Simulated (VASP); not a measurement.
An input for the unnamed code (written as the equivalent of a VASP run, and not itself run):

Unnamed-code input:
```yaml
crystal:
  lattice:
    - [0.0000000, 2.2935769, 2.2935769]
    - [2.2935769, 0.0000000, 2.2935769]
    - [2.2935769, 2.2935769, 0.0000000]
  atoms:
    - { symbol: Zr, position: [0.5000000, 0.5000000, 0.5000000] }
    - { symbol: N, position: [0.0000000, 0.0000000, 0.0000000] }
kpoints:
  mp_grid: { grid: [12, 12, 12] }
hamiltonian:
  xc: r2scan
  pseudopotentials: { kind: paw }
scf:
  occupations: { method: methfessel_paxton, width: 0.1 }
  max_iter: 100
relax:
  max_steps: 30
  f_tol: 0.001
output: { forces: true, stress: true, eigenvalues: true }
```

Task: Translate this input to VASP (INCAR, KPOINTS, POSCAR, choice of POTCAR).

Result: Several could match; the one computed here: 
File KPOINTS:
```
Automatic mesh
0
Gamma
12 12 12
0 0 0
```

File POSCAR:
```
ZrN
1.0
  0.0000000000   2.2935768897   2.2935768897
  2.2935768897   0.0000000000   2.2935768897
  2.2935768897   2.2935768897   0.0000000000
Zr N
1 1
Cartesian
  2.2935768897   2.2935768897   2.2935768897
  0.0000000000   0.0000000000   0.0000000000
```

**INCAR**
```
SYSTEM = ZrN
PREC = Accurate
ENCUT = 520
EDIFF = 1E-8
NELM = 100
ALGO = Normal
LREAL = .FALSE.
LASPH = .TRUE.
ISMEAR = 1
SIGMA = 0.1
METAGGA = R2SCAN
LMIXTAU = .TRUE.
LMAXMIX = 4
LWAVE = .FALSE.
LCHARG = .FALSE.
IBRION = 1
ISIF = 2
NSW = 30
EDIFFG = -0.001
```

POTCAR, in this order: Zr_sv N (PBE.64 set). Program: vasp_std.

What does not carry over: each code has its own PAW files, so the cut-off isn't converted (ENCUT is set for VASP's; basis.ecutwfc is left out, and the unnamed code then takes the one that its files recommend); the unnamed code stops its SCF on the density residual and VASP on the energy change (EDIFF).

The structure comes from a computed database's ZrN entry (Fm-3m); how it stands against other phases isn't given here. It was relaxed first. The start is the result of an earlier pass.
